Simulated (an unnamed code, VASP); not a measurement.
# Cross-check of ZrTeSe between VASP and the unnamed code, part 2 of 3

Wanted: the spread between two codes on one cell, functional and k mesh. The cell is taken from a series of runs on this material, whose earlier steps may have relaxed, scaled, displaced or heated it; both programs get it as it stands.

VASP 6.6.1 and the unnamed code.

So far: The structure; the unnamed code: zone-centre phonons, PBE, pair 1.

**3. VASP: zone-centre phonons, PBE, pair 1**

Level of this step: PBE; plane waves and PAW (Zr_sv, Se, Te) (VASP).

The same cell, functional, mesh and smearing now go to VASP, with its own data sets.

Lines of VASP's logs that name or quote its potential files are left out.

INCAR

```
SYSTEM = ZrTeSe
PREC = Accurate
ENCUT = 500
EDIFF = 1E-08
NELM = 120
ISMEAR = 1
SIGMA = 0.2
LREAL = .FALSE.
ALGO = Normal
GGA = PE
NBANDS = 18
LASPH = .TRUE.
LORBIT = 11
LWAVE = .FALSE.
LCHARG = .FALSE.
ISIF = 2
IBRION = 8
GGA_COMPAT = .FALSE.
NELMDL = -8
KPAR = 2
```

POSCAR

```
ZrTeSe
1.0
    3.8500928296      0.0000000000      0.0000000000
   -1.9250464148      3.3679577751      0.0000000000
    0.0000000000      0.0000000000     30.0000000000
Zr Se Te
1 1 1
Direct
    0.0002086042      0.0004172085      0.3367183476
    0.3323266305      0.6646532611      0.3864103820
    0.6674647652      0.3349295304      0.2735379371
```

KPOINTS

```
Automatic mesh
0
Gamma
12 12 1
0 0 0
```

PAW data sets: Zr_sv, Se and Te (PBE family, release 64).

On the command line:

```sh
$ mpirun -np 2 vasp_std
```

Numbers of over 12 decimals in the logs are rounded to 6 here.

The program printed:

```text
[banner, memory and clock lines left out]
running    2 mpi-ranks, on    1 nodes
 distrk:  each k-point on    1 cores,    2 groups
 distr:  one band on    1 cores,    1 groups

 POSCAR found type information on POSCAR ZrSeTe
 POSCAR found :  3 types and       3 ions
 LDA part: xc-table for (Slater+PW92), standard interpolation
 POSCAR, INCAR and KPOINTS ok, starting setup
 FFT: planning ... GRIDC
 FFT: planning ... GRID_SOFT
 FFT: planning ... GRID
 WAVECAR not read
 entering main loop
       N       E                     dE             d eps       ncg     rms          rms(c)
DAV:   1     0.162250701978E+03    0.16225E+03   -0.92956E+03  1956   0.913E+02
DAV:   2    -0.114187278555E+01   -0.16339E+03   -0.15977E+03  2152   0.204E+02
DAV:   3    -0.190071357308E+02   -0.17865E+02   -0.17816E+02  2822   0.629E+01
DAV:   4    -0.198709673703E+02   -0.86383E+00   -0.86172E+00  2336   0.115E+01
DAV:   5    -0.198979942694E+02   -0.27027E-01   -0.27001E-01  2478   0.214E+00
DAV:   6    -0.198983990307E+02   -0.40476E-03   -0.40464E-03  2234   0.292E-01
DAV:   7    -0.198977991856E+02    0.59985E-03   -0.11630E-04  2510   0.428E-02
DAV:   8    -0.198984109383E+02   -0.61175E-03   -0.27648E-06  2278   0.683E-03    0.123E+01
DAV:   9    -0.186204820971E+02    0.12779E+01   -0.57292E+00  1708   0.120E+01    0.575E+00
DAV:  10    -0.185465490999E+02    0.73933E-01   -0.98180E-01  1972   0.440E+00    0.231E+00
DAV:  11    -0.185276332441E+02    0.18916E-01   -0.16354E-01  2108   0.204E+00    0.814E-01
DAV:  12    -0.185269902167E+02    0.64303E-03   -0.12517E-02  2256   0.702E-01    0.302E-01
DAV:  13    -0.185257976683E+02    0.11925E-02   -0.33521E-03  2196   0.373E-01    0.967E-02
DAV:  14    -0.185254066248E+02    0.39104E-03   -0.68824E-04  2200   0.144E-01    0.584E-02
[...]
DAV:  23    -0.185257387223E+02   -0.84549E-05   -0.20967E-07  1888   0.122E-03    0.331E-04
DAV:  24    -0.185257437177E+02   -0.49953E-05   -0.15824E-07  1914   0.972E-04    0.282E-04
DAV:  25    -0.185257451833E+02   -0.14656E-05   -0.10196E-08  1792   0.343E-04    0.223E-04
DAV:  26    -0.185257468018E+02   -0.16186E-05   -0.35679E-08  1736   0.429E-04    0.932E-05
DAV:  27    -0.185257470146E+02   -0.21282E-06   -0.29910E-10  1784   0.116E-04    0.596E-05
DAV:  28    -0.185257471347E+02   -0.12009E-06    0.60709E-10  1408   0.716E-05    0.286E-05
DAV:  29    -0.185257471734E+02   -0.38636E-07    0.83484E-10  1434   0.445E-05    0.164E-05
DAV:  30    -0.185257471827E+02   -0.93269E-08    0.10330E-09  1288   0.183E-05
   1 F= -.18525747E+02 E0= -.18525643E+02  d E =-.313657E-03
 Linear response reoptimize wavefunctions to high precision
DAV:   1    -0.185257471878E+02   -0.50868E-08    0.10446E-09  1362   0.129E-05
DAV:   2    -0.185257471878E+02    0.31832E-10    0.10565E-09  1112   0.336E-06
DAV:   3    -0.185257471878E+02   -0.19099E-10    0.10610E-09  1034   0.149E-06
 Linear response DOF=           9
 Linear response progress:
  Degree of freedom:   1/  9
       N       E                     dE             d eps       ncg     rms          rms(c)
RMM:   1    -0.716298135950E+00   -0.71630E+00    0.32720E+00  2759   0.154E+01
RMM:   2    -0.665052010694E+00    0.51246E-01   -0.26200E-01  4342   0.311E+00    0.207E-01
RMM:   3    -0.667343838238E+00   -0.22918E-02   -0.39710E-02  4961   0.957E-01    0.840E-02
RMM:   4    -0.669808640053E+00   -0.24648E-02   -0.69198E-03  6555   0.321E-01    0.526E-02
RMM:   5    -0.670305609559E+00   -0.49697E-03   -0.96800E-04  6651   0.115E-01    0.223E-02
RMM:   6    -0.670281723366E+00    0.23886E-04   -0.12776E-04  6903   0.534E-02    0.286E-03
RMM:   7    -0.670256146057E+00    0.25577E-04   -0.55805E-05  7090   0.280E-02    0.170E-03
RMM:   8    -0.670251620505E+00    0.45256E-05   -0.53250E-05  7281   0.173E-02    0.104E-03
RMM:   9    -0.670257845993E+00   -0.62255E-05   -0.46934E-05  7275   0.115E-02    0.483E-04
RMM:  10    -0.670263996801E+00   -0.61508E-05   -0.40232E-05  7209   0.830E-03    0.187E-04
RMM:  11    -0.670265446356E+00   -0.14496E-05   -0.33540E-05  7387   0.624E-03    0.121E-04
RMM:  12    -0.670266083237E+00   -0.63688E-06   -0.28823E-05  7439   0.490E-03    0.122E-04
RMM:  13    -0.670265030323E+00    0.10529E-05   -0.24699E-05  7318   0.398E-03    0.190E-04
[...]
RMM:   4    -0.811061663748E-01   -0.45780E-03   -0.31567E-04  5592   0.766E-02    0.112E-02
RMM:   5    -0.811318980782E-01   -0.25732E-04   -0.92497E-05  6272   0.314E-02    0.578E-03
RMM:   6    -0.811358540351E-01   -0.39560E-05   -0.20729E-05  6478   0.137E-02    0.288E-03
RMM:   7    -0.811450913887E-01   -0.92374E-05   -0.13801E-06  6614   0.649E-03    0.157E-03
RMM:   8    -0.811465460069E-01   -0.14546E-05   -0.58013E-06  6852   0.330E-03    0.409E-04
RMM:   9    -0.811480280487E-01   -0.14820E-05    0.44609E-06  6906   0.169E-03    0.275E-04
RMM:  10    -0.811485650033E-01   -0.53695E-06   -0.21740E-06  6986   0.930E-04    0.456E-05
RMM:  11    -0.811483358408E-01    0.22916E-06    0.19960E-06  7109   0.521E-04    0.499E-05
RMM:  12    -0.811483159017E-01    0.19939E-07   -0.91549E-07  7197   0.296E-04    0.168E-05
RMM:  13    -0.811483690678E-01   -0.53166E-07    0.54958E-07  7051   0.175E-04    0.824E-06
RMM:  14    -0.811483530772E-01    0.15991E-07   -0.28648E-07  7045   0.103E-04    0.989E-06
[...]
RMM:   3    -0.114077489068E+00    0.74468E-06   -0.76663E-04  2899   0.138E-01    0.111E-01
RMM:   4    -0.114193814664E+00   -0.11633E-03   -0.23317E-04  3301   0.663E-02    0.366E-02
RMM:   5    -0.114238467026E+00   -0.44652E-04   -0.80539E-05  3428   0.367E-02    0.101E-02
RMM:   6    -0.114224074580E+00    0.14392E-04   -0.23447E-05  3706   0.175E-02    0.515E-03
RMM:   7    -0.114206267291E+00    0.17807E-04   -0.56503E-06  3690   0.960E-03    0.136E-03
RMM:   8    -0.114206001623E+00    0.26567E-06   -0.14998E-06  3915   0.462E-03    0.607E-04
RMM:   9    -0.114205544415E+00    0.45721E-06    0.23083E-06  3904   0.243E-03    0.249E-04
RMM:  10    -0.114205451184E+00    0.93231E-07    0.25972E-06  3970   0.128E-03    0.140E-04
RMM:  11    -0.114204481836E+00    0.96935E-06    0.78400E-07  3836   0.786E-04    0.945E-05
RMM:  12    -0.114204200639E+00    0.28120E-06    0.94480E-07  3921   0.457E-04    0.540E-05
RMM:  13    -0.114203913263E+00    0.28738E-06    0.20008E-10  3672   0.331E-04    0.338E-05
RMM:  14    -0.114203935213E+00   -0.21950E-07    0.48573E-07  3890   0.184E-04    0.126E-05
RMM:  15    -0.114203964447E+00   -0.29234E-07    0.17726E-07  3998   0.104E-04    0.130E-05
RMM:  16    -0.114203958792E+00    0.56551E-08    0.20181E-07  3870   0.617E-05    0.623E-06
RMM:  17    -0.114203986656E+00   -0.27864E-07    0.53149E-08  3630   0.465E-05    0.366E-06
RMM:  18    -0.114203996045E+00   -0.93893E-08    0.46875E-08  3638   0.338E-05    0.165E-06
 first order change of Fermi-energy  -0.10559E+01
 force on displaced ion       2 direction 3 :  -0.000   0.077  -7.417
 Linear response progress:
  Degree of freedom:   7/  9
       N       E                     dE             d eps       ncg     rms          rms(c)
RMM:   1    -0.456813625372E-01   -0.45681E-01   -0.99400E-03  6601   0.815E-01
RMM:   2    -0.425718550518E-01    0.31095E-02   -0.59117E-03  5470   0.286E-01    0.663E-02
RMM:   3    -0.427051940649E-01   -0.13334E-03   -0.55979E-04  5609   0.937E-02    0.437E-02
RMM:   4    -0.427994291386E-01   -0.94235E-04   -0.14760E-04  6038   0.398E-02    0.288E-02
RMM:   5    -0.429535518219E-01   -0.15412E-03   -0.43192E-05  5508   0.300E-02    0.398E-03
RMM:   6    -0.429498330947E-01    0.37187E-05   -0.14116E-05  6228   0.111E-02    0.258E-03
RMM:   7    -0.429510397553E-01   -0.12067E-05   -0.34034E-06  6569   0.532E-03    0.851E-04
RMM:   8    -0.429496020735E-01    0.14377E-05   -0.31049E-06  6768   0.238E-03    0.433E-04
RMM:   9    -0.429502144962E-01   -0.61242E-06   -0.21759E-06  6808   0.134E-03    0.228E-04
RMM:  10    -0.429505907692E-01   -0.37627E-06    0.25452E-08  6958   0.731E-04    0.151E-04
RMM:  11    -0.429508683766E-01   -0.27761E-06   -0.46561E-07  6898   0.428E-04    0.329E-05
RMM:  12    -0.429508674709E-01    0.90572E-09    0.69733E-08  7157   0.241E-04    0.166E-05
 first order change of Fermi-energy  -0.98573E-03
 force on displaced ion       3 direction 1 :  -2.404  -0.002   0.001
 Linear response progress:
  Degree of freedom:   8/  9
       N       E                     dE             d eps       ncg     rms          rms(c)
RMM:   1    -0.459613113965E-01   -0.45961E-01   -0.98448E-03  3848   0.815E-01
RMM:   2    -0.427872284063E-01    0.31741E-02   -0.58870E-03  3151   0.285E-01    0.659E-02
RMM:   3    -0.429236952794E-01   -0.13647E-03   -0.55501E-04  3268   0.938E-02    0.434E-02
RMM:   4    -0.430199659251E-01   -0.96271E-04   -0.14953E-04  3511   0.403E-02    0.285E-02
RMM:   5    -0.431720858243E-01   -0.15212E-03   -0.42222E-05  3194   0.294E-02    0.392E-03
RMM:   6    -0.431704196086E-01    0.16662E-05   -0.12635E-05  3638   0.110E-02    0.271E-03
RMM:   7    -0.431710956282E-01   -0.67602E-06   -0.28876E-06  3804   0.533E-03    0.958E-04
RMM:   8    -0.431704862178E-01    0.60941E-06   -0.28160E-06  3892   0.241E-03    0.522E-04
RMM:   9    -0.431703279614E-01    0.15826E-06   -0.15436E-06  3894   0.137E-03    0.198E-04
RMM:  10    -0.431706664668E-01   -0.33851E-06    0.44918E-08  4015   0.751E-04    0.832E-05
RMM:  11    -0.431708085620E-01   -0.14210E-06   -0.43357E-08  4070   0.422E-04    0.327E-05
RMM:  12    -0.431707997785E-01    0.87835E-08    0.16231E-07  4089   0.238E-04    0.132E-05
RMM:  13    -0.431708157578E-01   -0.15979E-07   -0.12814E-07  4128   0.141E-04    0.976E-06
RMM:  14    -0.431708307898E-01   -0.15032E-07   -0.28218E-09  4102   0.845E-05    0.245E-06
RMM:  15    -0.431708341123E-01   -0.33225E-08   -0.26132E-08  4124   0.510E-05    0.369E-06
 first order change of Fermi-energy  -0.12727E-01
 force on displaced ion       3 direction 2 :   0.000  -2.430   0.075
 Linear response progress:
  Degree of freedom:   9/  9
       N       E                     dE             d eps       ncg     rms          rms(c)
RMM:   1    -0.823519814333E-01   -0.82352E-01    0.16803E-03  3954   0.852E-01
RMM:   2    -0.780451447817E-01    0.43068E-02   -0.62498E-03  3225   0.304E-01    0.132E-01
RMM:   3    -0.780115337398E-01    0.33611E-04   -0.53250E-04  3193   0.106E-01    0.917E-02
RMM:   4    -0.780638549666E-01   -0.52321E-04   -0.18646E-04  3452   0.503E-02    0.595E-02
RMM:   5    -0.780989806964E-01   -0.35126E-04   -0.59698E-05  3422   0.316E-02    0.267E-02
RMM:   6    -0.781259072333E-01   -0.26927E-04   -0.29270E-05  3314   0.221E-02    0.658E-03
RMM:   7    -0.781245294728E-01    0.13778E-05   -0.10574E-05  3750   0.111E-02    0.264E-03
RMM:   8    -0.781228509674E-01    0.16785E-05   -0.61036E-06  3848   0.510E-03    0.168E-03
RMM:   9    -0.781233010385E-01   -0.45007E-06   -0.56826E-06  3837   0.268E-03    0.944E-04
RMM:  10    -0.781238168860E-01   -0.51585E-06   -0.99805E-07  3698   0.195E-03    0.443E-04
RMM:  11    -0.781239191422E-01   -0.10226E-06   -0.24143E-06  3906   0.882E-04    0.123E-04
RMM:  12    -0.781241669704E-01   -0.24783E-06   -0.20875E-07  4030   0.472E-04    0.839E-05
RMM:  13    -0.781247565564E-01   -0.58959E-06   -0.69253E-07  3745   0.313E-04    0.485E-05
RMM:  14    -0.781249927037E-01   -0.23615E-06   -0.30737E-07  3785   0.201E-04    0.612E-05
RMM:  15    -0.781252656477E-01   -0.27294E-06   -0.51200E-07  3504   0.162E-04    0.333E-05
RMM:  16    -0.781253414450E-01   -0.75797E-07   -0.38671E-07  3667   0.937E-05    0.170E-05
RMM:  17    -0.781253530485E-01   -0.11604E-07   -0.23867E-07  4025   0.479E-05    0.650E-06
RMM:  18    -0.781253555172E-01   -0.24687E-08    0.35703E-08  3666   0.341E-05    0.619E-06
 first order change of Fermi-energy  -0.56937E+00
 force on displaced ion       3 direction 3 :  -0.000   0.063  -7.755
 Linear response finished
```

Parts of OUTCAR (step 3):

```text
ion  position               nearest neighbor table
   1  0.000  0.000  0.337-   2 2.68   2 2.68   2 2.69   3 2.93   3 2.93   3 2.94
   2  0.332  0.665  0.386-   1 2.68   1 2.68   1 2.69
   3  0.667  0.335  0.274-   1 2.93   1 2.93   1 2.94

  LATTYP: Found a base centered orthorhombic cell.
 ALAT       =     3.8500928296
 B/A-ratio  =     1.7495462703
 C/A-ratio  =     7.7920199143

 Subroutine GETGRP returns: Found  2 space group operations
 (whereof  2 operations were pure point group operations)

The static configuration has the point symmetry C_1h.

 Found     43 irreducible k-points:

   k-points           NKPTS =     43   k-points in BZ     NKDIM =     43   number of bands    NBANDS=     18

   dimension x,y,z NGX =    28 NGY =   28 NGZ =  224
   dimension x,y,z NGXF=    56 NGYF=   56 NGZF=  448

   ENCUT  =  500.0 eV  36.75 Ry    6.06 a.u.   7.02  7.07 54.70*2*pi/ulx,y,z

   NELECT =      24.0000    total number of electrons

 k-points in reciprocal lattice and weights: Automatic mesh
   0.00000000  0.00000000  0.00000000       0.007
   0.08333333  0.00000000  0.00000000       0.028
   0.16666667  0.00000000  0.00000000       0.028
   0.25000000 -0.00000000  0.00000000       0.028
   0.33333333  0.00000000  0.00000000       0.028
   0.41666667 -0.00000000  0.00000000       0.028
   0.50000000 -0.00000000  0.00000000       0.014
   0.00000000  0.08333333  0.00000000       0.014
   0.08333333  0.08333333  0.00000000       0.028
[...]
0.16666667  0.41666667  0.00000000       0.014
   0.00000000  0.50000000  0.00000000       0.007

 average (electrostatic) potential at core
       1 -87.3632       2 -60.8047       3 -96.5264

  Total        0.4210728      0.1072074      0.0383519      0.0000000     -0.0001895      0.0000000
  in kB        1.7342380      0.4415465      0.1579567      0.0000000     -0.0007806      0.0000000
  external PRESSURE =       0.7779137 kB  Pullay stress =       0.0000000 kB

  energy-cutoff  :      500.00
  volume of cell :      389.01
      direct lattice vectors                 reciprocal lattice vectors
     3.850092830  0.000000000  0.000000000     0.259733997  0.148457918  0.000000000
    -1.925046415  3.367957775  0.000000000     0.000000000  0.296915836  0.000000000
     0.000000000  0.000000000 30.000000000     0.000000000  0.000000000  0.033333333

 POSITION                                       TOTAL-FORCE (eV/Angst)
 -----------------------------------------------------------------------------------
     -0.00000      0.00141     10.10155         0.000000      0.000444     -0.002813
     -0.00000      2.23852     11.59231         0.000000     -0.000364      0.015840
      1.92505      1.12803      8.20614        -0.000000     -0.000080     -0.013027
 -----------------------------------------------------------------------------------
    total drift:                                0.000000      0.000003      0.000076

 Eigenvectors and eigenvalues of the dynamical matrix
 ----------------------------------------------------

   1 f  =    7.163860 THz    45.011859 2PiTHz  238.960641 cm-1    29.627330 meV
             X         Y         Z           dx          dy          dz
     -0.000000  0.001405 10.101550     0.000000   -0.014541    0.815442
     -0.000000  2.238524 11.592311     0.000000    0.010385   -0.494346
      1.925046  1.128029  8.206138    -0.000000    0.003933   -0.300568

   2 f  =    4.608670 THz    28.957130 2PiTHz  153.728698 cm-1    19.059921 meV
             X         Y         Z           dx          dy          dz
     -0.000000  0.001405 10.101550    -0.000000   -0.008121   -0.169053
     -0.000000  2.238524 11.592311     0.000000    0.021467   -0.699901
      1.925046  1.128029  8.206138    -0.000000   -0.010362    0.693488

   3 f  =    4.337120 THz    27.250929 2PiTHz  144.670753 cm-1    17.936879 meV
             X         Y         Z           dx          dy          dz
     -0.000000  0.001405 10.101550    -0.000000   -0.596067   -0.009490
     -0.000000  2.238524 11.592311     0.000000    0.793266    0.024331
      1.925046  1.128029  8.206138    -0.000000   -0.120944   -0.011100

   4 f  =    4.307030 THz    27.061868 2PiTHz  143.667060 cm-1    17.812437 meV
             X         Y         Z           dx          dy          dz
     -0.000000  0.001405 10.101550    -0.584283    0.000000    0.000000
     -0.000000  2.238524 11.592311     0.800031   -0.000000    0.000000
      1.925046  1.128029  8.206138    -0.136247    0.000000    0.000000

   5 f  =    2.804496 THz    17.621165 2PiTHz   93.547903 cm-1    11.598457 meV
             X         Y         Z           dx          dy          dz
     -0.000000  0.001405 10.101550     0.000000    0.582013    0.008116
     -0.000000  2.238524 11.592311     0.000000    0.323473    0.002880
      1.925046  1.128029  8.206138    -0.000000   -0.745964   -0.009459

   6 f  =    2.776902 THz    17.447788 2PiTHz   92.627473 cm-1    11.484338 meV
             X         Y         Z           dx          dy          dz
     -0.000000  0.001405 10.101550    -0.594195    0.000000    0.000000
     -0.000000  2.238524 11.592311    -0.307374    0.000000    0.000000
      1.925046  1.128029  8.206138     0.743272   -0.000000   -0.000000

   7 f/i=    0.000573 THz     0.003601 2PiTHz    0.019115 cm-1     0.002370 meV
             X         Y         Z           dx          dy          dz
     -0.000000  0.001405 10.101550     0.000000    0.050968    0.551122
     -0.000000  2.238524 11.592311     0.000000    0.047439    0.512737
      1.925046  1.128029  8.206138     0.000000    0.060047    0.651853

   8 f/i=    0.003137 THz     0.019711 2PiTHz    0.104641 cm-1     0.012974 meV
             X         Y         Z           dx          dy          dz
     -0.000000  0.001405 10.101550     0.552762   -0.000000    0.000000
     -0.000000  2.238524 11.592311     0.515239   -0.000000    0.000000
      1.925046  1.128029  8.206138     0.654968   -0.000000    0.000000

   9 f/i=    0.003164 THz     0.019880 2PiTHz    0.105538 cm-1     0.013085 meV
             X         Y         Z           dx          dy          dz
     -0.000000  0.001405 10.101550     0.000000    0.550536   -0.050832
     -0.000000  2.238524 11.592311     0.000000    0.513103   -0.047550
      1.925046  1.128029  8.206138     0.000000    0.652060   -0.060074

 ELASTIC MODULI CONTR FROM IONIC RELAXATION (kBar)
 Direction    XX          YY          ZZ          XY          YZ          ZX
 --------------------------------------------------------------------------------
 XX         -88.5855    -52.3599   -120.1226     -0.0000     43.9926      0.0000
 YY         -52.3599    -83.0723   -116.0550     -0.0000    -40.6313      0.0000
 ZZ        -120.1226   -116.0550   -208.0307     -0.0000      1.3771      0.0000
 XY          -0.0000     -0.0000     -0.0000    -21.5618     -0.0000     44.5844
 YZ          43.9926    -40.6313      1.3771     -0.0000   -118.4904      0.0000
 ZX           0.0000      0.0000      0.0000     44.5844      0.0000    -97.0135
 --------------------------------------------------------------------------------
```

**4. Comparison**

Known differences besides the potentials themselves: the unnamed code cuts the interaction across the vacuum, VASP repeats the sheet without a dipole correction; the data sets hold 44 valence electrons in the unnamed code (on its PAW soft_1 files) and 24 in VASP; the cutoff is 420 eV in the unnamed code and 500 eV in VASP. Total energies have different zeros and are not compared.

Both answers:

```csv
quantity,unnamed code,VASP,difference
optical mode 1 (cm⁻¹),92.4,92.6,-0.22 %
optical mode 2 (cm⁻¹),93.4,93.5,-0.15 %
optical mode 3 (cm⁻¹),142.9,143.7,-0.56 %
optical mode 4 (cm⁻¹),143.9,144.7,-0.53 %
optical mode 5 (cm⁻¹),153.6,153.7,-0.08 %
optical mode 6 (cm⁻¹),238.9,239.0,-0.02 %
```

Modes are paired by rising frequency, not by their patterns, so a pair may set unlike modes beside each other; they are those without the splitting of longitudinal modes. Where the cell holds vacuum, a pressure given here is an average over it and none of the material.

(Part 2 of 3 ends here.)

[Lines on the potential files, build, host, timing and source positions are cut from VASP's logs without a mark.]

[Logs are printed without paths, hosts, clocks, repeated set-up lines and the standing remarks that a program may print on its own settings, such as how far it seeks lower states.]

[Hosts, paths, dates, database ids (printed as entryN), source tags and the programs' standing remarks are cut or masked in the printed files.]

[VASP runs that did not converge can be left out without a line of their own.]
